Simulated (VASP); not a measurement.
The cell holds one SrO (rock salt) (110) slab, with vacuum along c, ions free to move until forces fall under 0.03 eV/Å, no reconstruction beyond this cell, dipole correction on. Ionisation potential and electron affinity count from the cell's own band edges, surface states included.

Input:

```
SrO
1.0
    3.68061     0.00000     0.00000
    0.00000     5.20517     0.00000
    0.00000     0.00000    26.17313
Sr O
6 6
Direct
  0.00000   0.00000   0.32707
  0.50000   0.50000   0.39115
  0.00000   0.00000   0.46584
  0.50000   0.50000   0.53416
  0.00000   0.00000   0.60885
  0.50000   0.50000   0.67293
  0.50000   0.00000   0.38755
  0.00000   0.50000   0.33162
  0.50000   0.00000   0.53095
  0.00000   0.50000   0.46905
  0.50000   0.00000   0.66838
  0.00000   0.50000   0.61245
```

All values below come from PBE GGA, VASP's PBE PAW potentials (set 64) (plane waves; VASP). Run with 450 eV cut-off, 6×4×1 Γ-centred mesh, Gaussian smearing of 0.050 eV, potentials Sr_sv O.

Slab and bulk use different k-meshes, so the surface energy is good to a few per cent at best.

Question: Predict its surface energy, ionisation potential, electron affinity, band gap (on the k-mesh).

Answer: 
| Property | Result |
|---|---|
| surface energy | 1.12 J/m^2 |
| ionisation potential | 3.19 eV |
| electron affinity | 1.37 eV |
| band gap (on the k-mesh) | 1.81 eV |

The cell is a thin slab with vacuum, built from SrO (rock salt): (110) face.
